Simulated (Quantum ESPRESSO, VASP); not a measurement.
# One structure in several programs: MnPd (P4/mmm, 2 atoms in the cell)

Self-consistent single point in ferromagnetic order, with the moments along c. With one Mn in the cell, all Mn moments are parallel; the antiferromagnetic order that real MnPd takes needs a larger cell and wasn't run.

```
MnPd
1.0
    3.00107     0.00000     0.00000
    0.00000     3.00107     0.00000
    0.00000     0.00000     3.34348
Mn Pd
1 1
Cartesian
  0.00000   0.00000   0.00000
  1.50053   1.50053   1.67174
```

Shared settings, as Quantum ESPRESSO writes them: occupations = smearing; smearing = fd; degauss = 0.0073499 Ry; noncolin = true; lspinorb = true; K_POINTS = automatic 9 9 8 0 0 0. Potentials and cutoffs stand in the table.

```tsv
code	model	size of the net moment (μB/atom)	cutoff
VASP	LDA (PZ), spin-orbit coupling, VASP's LDA PAW potentials (set 64)	2.20	300 eV
Quantum ESPRESSO	LDA (PZ), spin-orbit coupling, PseudoDojo fully relativistic norm-conserving (PBE) pseudopotentials	2.20	100 Ry
```

The spread over the programs that give each value: size of the net moment within 0.00 μB/atom.

The starting cell comes from a database of computed structures (which also holds hypothetical and non-ambient phases and stackings), without a prior relaxation at this level.

Left out of this page: unnamed code (with a known weakness of the program); Elk (not drawn, or without a comparable value).
